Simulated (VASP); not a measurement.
VASP runs on Sn (space group I4/mmm) share one base input (PBEsol GGA, plane waves, VASP's PBE PAW potentials (set 64)) and change the settings named in each case.

**POSCAR**
```
Sn
1
   -1.5907500000     1.5907500000     2.9156500000
    1.5907500000    -1.5907500000     2.9156500000
    1.5907500000     1.5907500000    -2.9156500000
Sn
1
Direct
  0.0000000000   0.0000000000   0.0000000000
```

File KPOINTS:
```
Automatic mesh
0
Gamma
12 12 12
0 0 0
```

**INCAR**
```
SYSTEM = Sn
PREC = Accurate
ENCUT = 300
EDIFF = 1E-6
NELM = 100
ALGO = Normal
LREAL = .FALSE.
LASPH = .TRUE.
ISMEAR = 0
SIGMA = 0.2
GGA = PS
LMAXMIX = 4
LWAVE = .FALSE.
LCHARG = .FALSE.
ISIF = 2
```

POTCAR, in this order: Sn_d (PBE.64 set). Program: vasp_std.

```
change                                                                                                  E(σ→0) (eV/atom)  pressure (GPa)  −TS (eV)
------------------------------------------------------------------------------------------------------  ----------------  --------------  --------
base run                                                                                                         -4.1613           -4.65   -0.0112
GGA removed, POTCAR Sn_d (LDA.64 set)                                                                            -4.3508           -5.76   -0.0115
GGA_COMPAT = .FALSE., LNONCOLLINEAR = .TRUE., LSORBIT = .TRUE., MAGMOM = 0.0 0.0 0.0, program vasp_ncl           -4.2150           -4.61   -0.0116
KPOINTS 3×3×3 Γ-centred mesh                                                                                     -3.8601           -5.27   -0.0512
```
 Energies of different potentials or functionals have different zeros.  Unless said otherwise, spin-orbit coupling is left out, though it shifts the bands of the heavy elements here. At 300 eV the pressure can carry a Pulay error.

Left out are runs that ran out of time, are held back, or changed the cell or the kind of run, fixed moments of cells without a moment, rows past the twelfth, gaps on odd meshes, pressures of charged cells and columns that move by less than the noise.

The structure comes from a measured Sn entry (I4/mmm) of the Crystallography Open Database, but its axis lengths are those of white tin (β-Sn, I4₁/amd) with a and c swapped. Treat it as a hypothetical body-centred tetragonal cell, not as white tin or another known phase. The cell was not relaxed at this level.
